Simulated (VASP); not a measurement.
# NaZrF3 (Pm-3m) in VASP: single point with PBE

Aim: the single point of NaZrF3 with PBE.

All numbers are computed with VASP 6.6.1; they aren't measurements. Logs are shortened: lines on timing, memory, paths and dates and some standing lists are left out, and cuts for length are marked.

### 1 The cell of the first run

The structure is cubic, space group Pm-3m (No. 221). Conventional cell: a = 4.366 Å, b = 4.366 Å, c = 4.366 Å, α = 90.00°, β = 90.00°, γ = 90.00°. Na (site symmetry m-3m) has 12 F at 3.09 Å and 8 Zr at 3.78 Å within 4.1 Å. Zr (site symmetry m-3m) has 6 F at 2.18 Å within 2.9 Å. F (site symmetry 4/mmm) has 2 Zr at 2.18 Å within 2.9 Å.

### 2 Single point, PBE

INCAR reads:

```
SYSTEM = NaZrF3
ALGO = Normal
EDIFF = 1E-6
ENCUT = 520
GGA = PE
ISIF = 2
ISMEAR = 0
LASPH = .True.
LCHARG = .False.
LREAL = .False.
LWAVE = .False.
NBANDS = 28
NELM = 60
PREC = Accurate
SIGMA = 0.08
```

KPOINTS reads:

```
k-points
0
Gamma
  6 6 6
  0 0 0
```

POSCAR reads:

```
NaZrF3
1.0
    0.0000000000     -4.3657472300      0.0000000000
    0.0000000000      0.0000000000      4.3657472300
   -4.3657472300      0.0000000000      0.0000000000
Na Zr F
1 1 3
Direct
    0.0000000000      0.0000000000      0.0000000000
    0.5000000000      0.5000000000      0.5000000000
    0.5000000000      0.5000000000      0.0000000000
    0.5000000000      0.0000000000      0.5000000000
    0.0000000000      0.5000000000      0.5000000000
```

Potentials or basis: VASP PAW PBE potentials, release 64 (Na_pv, Zr_sv, F).

On the command line:

```sh
$ cat potpaw_PBE.64/Na_pv/POTCAR potpaw_PBE.64/Zr_sv/POTCAR potpaw_PBE.64/F/POTCAR > POTCAR
$ mpirun -np 1 vasp_std > vasp.out
```

OUTCAR:

```text
SYSTEM = NaZrF3
   EDIFF = 1E-6
   ENCUT = 520
   GGA = PE
   ISIF = 2
   ISMEAR = 0
   LASPH = .True.
   LREAL = .False.
   NELM = 60
   PREC = Accurate

 ion  position               nearest neighbor table
   1  0.000  0.000  0.000-
   2  0.500  0.500  0.500-   3 2.18   4 2.18   5 2.18   3 2.18   4 2.18   5 2.18
   3  0.500  0.500  0.000-   2 2.18   2 2.18
   4  0.500  0.000  0.500-   2 2.18   2 2.18
   5  0.000  0.500  0.500-   2 2.18   2 2.18

  LATTYP: Found a simple cubic cell.
 ALAT       =     4.3657472300

  Lattice vectors:

 A1 = (   0.0000000000,  -4.3657472300,   0.0000000000)
 A2 = (   0.0000000000,   0.0000000000,   4.3657472300)
 A3 = (  -4.3657472300,   0.0000000000,   0.0000000000)

Analysis of symmetry for initial positions (statically):
=====================================================================
 Subroutine PRICEL returns:
 Original cell was already a primitive cell.

 Routine SETGRP: Setting up the symmetry group for a
 simple cubic supercell.

 Subroutine GETGRP returns: Found 48 space group operations
 (whereof 48 operations were pure point group operations)
 out of a pool of 48 trial point group operations.

The static configuration has the point symmetry O_h .

Analysis of symmetry for dynamics (positions and initial velocities):
=====================================================================
 Subroutine PRICEL returns:
 Original cell was already a primitive cell.

 Routine SETGRP: Setting up the symmetry group for a
 simple cubic supercell.

 Subroutine GETGRP returns: Found 48 space group operations
 (whereof 48 operations were pure point group operations)
 out of a pool of 48 trial point group operations.

The dynamic configuration has the point symmetry O_h .

 Subroutine INISYM returns: Found 48 space group operations
 (whereof 48 operations are pure point group operations),
 and found     1 'primitive' translations

----------------------------------------------------------------------------------------

                                     Primitive cell

  volume of cell :      83.2100

  direct lattice vectors                    reciprocal lattice vectors
     0.000000000 -4.365747230  0.000000000     0.000000000 -0.229055863  0.000000000
[... 83 lines left out ...]
   LSORBIT =      F    spin-orbit coupling
   LASPH  =      T    aspherical Exc in radial PAW
   ENCUT  =  520.0 eV  38.22 Ry    6.18 a.u.   8.12  8.12  8.12*2*pi/ulx,y,z
   NELM   =     60;   NELMIN=  2; NELMDL= -5     # of ELM steps
   EDIFF  = 0.1E-05   stopping-criterion for ELM
   LREAL  =      F    real-space projection
   EDIFFG = 0.1E-04   stopping-criterion for IOM
   NSW    =      0    number of steps for IOM
   IBRION =     -1    ionic relax: 0-MD 1-quasi-New 2-CG
   NFREE  =      0    steps in history (QN), initial steepest desc. (CG)
   ISIF   =      2    stress and relaxation
   ISYM   =      2    0-nonsym 1-usesym 2-fastsym
   POTIM  = 0.5000    time-step for ionic-motion
   TEBEG  =    0.0;   TEEND  =   0.0 temperature during run
   PSTRESS=    0.0 pullay stress
   NELECT =      40.0000    total number of electrons
   NUPDOWN=      -1.0000    fix difference up-down
   EMIN   =  10.00;   EMAX   =-10.00  energy-range for DOS
   EFERMI =   0.00;   METHOD = LEGACY
   ISMEAR =     0;   SIGMA  =   0.08  broadening in eV -4-tet -1-fermi 0-gaus
   EFERMI_NEDOS =   21; number of points for ismear=-14 and -15
   IALGO  =     38    algorithm
   IMIX   =      4    mixing-type and parameters
     AMIX     =   0.40;   BMIX     =  1.00
     AMIX_MAG =   1.60;   BMIX_MAG =  1.00
  volume/ion in A,a.u.               =      16.64       112.31
  Fermi-wavevector in a.u.,A,eV,Ry     =   1.282438  2.423456 22.376770  1.644646
  Thomas-Fermi vector in A             =   2.414749
   LORBIT       =      0    0 simple, 1 ext, 2 COOP (PROOUT), +10 PAW based schemes
   GGA     = PE    functional components
   LHFCALC =     F    Hartree Fock is set to
   AEXX    =    0.0000 exact exchange contribution
   IVDW    =     0    specifies the selected vdW correction
   LEPSILON=     F    determine dielectric tensor
   LRPA    =     F    only Hartree local field effects (RPA)
 non-spin polarized calculation
 Gauss-broadening in eV      SIGMA  =   0.08
  energy-cutoff  :      520.00
  volume of cell :       83.21
 maximum number of plane-waves:      2272
   NGX = 17   NGY = 17   NGZ = 17

 number of electron      39.9999983 magnetization

 Free energy of the ion-electron system (eV)
  ---------------------------------------------------
  ext. energy  EPLUGINS =         0.00000000
  ---------------------------------------------------
  free energy    TOTEN  =       -27.54805619 eV

  energy without entropy =      -27.53289396  energy(sigma->0) =      -27.54047507

 E-fermi :   5.4273     XC(G=0):  -8.9144

 val. band max:        5.4181715327   @ k =   0.3333   0.1667   0.1667
 cond. band min:       5.4392429397   @ k =   0.5000   0.1667   0.1667
 fundamental gap:      0.0210714070
 Fermi energy:         5.4272636567

 k-point     1 :       0.0000    0.0000    0.0000
  band No.  band energies     occupation
      1     -45.7549      2.00000
      2     -23.8859      2.00000
      3     -23.8859      2.00000
      4     -23.8859      2.00000
      5     -21.5085      2.00000
      6     -21.4053      2.00000
[... 609 lines left out ...]
     27      10.4936      0.00000
     28      10.5292      0.00000

------------------------ aborting loop because EDIFF is reached ----------------------------------------

  FORCE on cell =-STRESS in cart. coord.  units (eV):
  Direction    XX          YY          ZZ          XY          YZ          ZX
  --------------------------------------------------------------------------------------
  -------------------------------------------------------------------------------------
  Total       -0.0214858     -0.0214858     -0.0214858      0.0000000     -0.0000000      0.0000000
  in kB       -0.4137000     -0.4137000     -0.4137000      0.0000000     -0.0000000      0.0000000
  external PRESSURE =      -0.4137000 kB  Pullay stress =       0.0000000 kB

 VOLUME and BASIS-vectors are now :
 -----------------------------------------------------------------------------
  energy-cutoff  :      520.00
  volume of cell :       83.21
      direct lattice vectors                 reciprocal lattice vectors
     0.000000000 -4.365747230  0.000000000     0.000000000 -0.229055863  0.000000000
     0.000000000  0.000000000  4.365747230     0.000000000  0.000000000  0.229055863
    -4.365747230  0.000000000  0.000000000    -0.229055863  0.000000000  0.000000000

 POSITION                                       TOTAL-FORCE (eV/Angst)
 -----------------------------------------------------------------------------------
      0.00000      0.00000      0.00000         0.000000      0.000000      0.000000
     -2.18287     -2.18287      2.18287         0.000000      0.000000      0.000000
      0.00000     -2.18287      2.18287         0.000000      0.000000      0.000000
     -2.18287     -2.18287      0.00000         0.000000      0.000000      0.000000
     -2.18287      0.00000      2.18287         0.000000      0.000000      0.000000
 -----------------------------------------------------------------------------------
    total drift:                                0.000000     -0.000000     -0.000000

  FREE ENERGIE OF THE ION-ELECTRON SYSTEM (eV)
  ---------------------------------------------------
  free  energy   TOTEN  =       -27.5480561858 eV

  energy  without entropy=      -27.5328939565  energy(sigma->0) =      -27.54047507
```

Wall time 13 s (1 thread of Intel Xeon 6975P-C (Granite Rapids), shared host); peak memory 0.19 GiB.

Results:

| Property | Result |
| --- | --- |
| Free energy | -27.5481 eV |
| Pressure | 0.0 GPa |
| Band gap on the k mesh | zero (bands 20 and 21 overlap by 1.51 eV) |
